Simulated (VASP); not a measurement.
Method: PBE GGA, VASP's PBE PAW potentials (set 64) (plane waves; VASP).

VASP ran on this input.

KPOINTS:
```
Regular mesh
0
Gamma
11 11 11
```

### INCAR
```
SYSTEM = MgO
PREC = Accurate
ENCUT = 400
EDIFF = 1E-6
NELM = 100
ALGO = Normal
LREAL = .FALSE.
LASPH = .TRUE.
ISMEAR = 0
SIGMA = 0.01
GGA = PE
LWAVE = .FALSE.
LCHARG = .FALSE.
ISIF = 2
```

**POSCAR**
```
MgO
1
    0.0000000000     2.0548500000     2.0548500000
    2.0548500000     0.0000000000     2.0548500000
    2.0548500000     2.0548500000     0.0000000000
Mg O
1 1
Direct
  0.0000000000   0.0000000000   0.0000000000
  0.5000000000   0.5000000000   0.5000000000
```

POTCAR, in this order: Mg O (PBE.64 set). Program: vasp_std.

Output of the run:

**OSZICAR**
```
       N       E                     dE             d eps       ncg     rms          rms(c)
DAV:   1     0.529806750813E+01    0.52981E+01   -0.44153E+03  1096   0.719E+02
DAV:   2    -0.132093143486E+02   -0.18507E+02   -0.18322E+02  1160   0.116E+02
DAV:   3    -0.133883450144E+02   -0.17903E+00   -0.17903E+00  1096   0.123E+01
DAV:   4    -0.133885389857E+02   -0.19397E-03   -0.19397E-03  1320   0.405E-01
DAV:   5    -0.133885390245E+02   -0.38785E-07   -0.38785E-07  1088   0.423E-03    0.718E+00
DAV:   6    -0.118582993302E+02    0.15302E+01   -0.90633E+00   896   0.215E+01    0.217E+00
DAV:   7    -0.118440351554E+02    0.14264E-01   -0.28062E-02  1064   0.200E+00    0.132E+00
DAV:   8    -0.118385426913E+02    0.54925E-02   -0.19275E-02   896   0.210E+00    0.119E-01
DAV:   9    -0.118385520180E+02   -0.93267E-05   -0.18935E-04  1328   0.115E-01    0.675E-02
DAV:  10    -0.118386603236E+02   -0.10831E-03   -0.12931E-04   912   0.118E-01    0.585E-03
DAV:  11    -0.118386602108E+02    0.11278E-06   -0.61445E-07  1208   0.827E-03
   1 F= -.11838660E+02 E0= -.11838660E+02  d E =-.226746E-86
```

File OUTCAR:
```
------------------------ aborting loop because EDIFF is reached ----------------------------------------
  FORCE on cell =-STRESS in cart. coord.  units (eV):
  Direction    XX          YY          ZZ          XY          YZ          ZX
  --------------------------------------------------------------------------------------
  Total        1.4098503      1.4098503      1.4098503      0.0000000      0.0000000      0.0000000
  in kB      130.1706949    130.1706949    130.1706949      0.0000000      0.0000000      0.0000000
  external PRESSURE =     130.1706949 kB  Pullay stress =       0.0000000 kB
  volume of cell :       17.35
      direct lattice vectors                 reciprocal lattice vectors
     0.000000000  2.054850000  2.054850000    -0.243326764  0.243326764  0.243326764
     2.054850000  0.000000000  2.054850000     0.243326764 -0.243326764  0.243326764
     2.054850000  2.054850000  0.000000000     0.243326764  0.243326764 -0.243326764
  FREE ENERGIE OF THE ION-ELECTRON SYSTEM (eV)
  ---------------------------------------------------
  free  energy   TOTEN  =       -11.8386602108 eV

  energy  without entropy=      -11.8386602108  energy(sigma->0) =      -11.83866021
```
(Selected blocks of OUTCAR.)

At this cut-off the stress carries a Pulay error, which pulls relaxed volumes low.

The structure is rock-salt MgO from a computed database, with its cell scaled to below the equilibrium volume and held fixed, hence the large positive pressure.
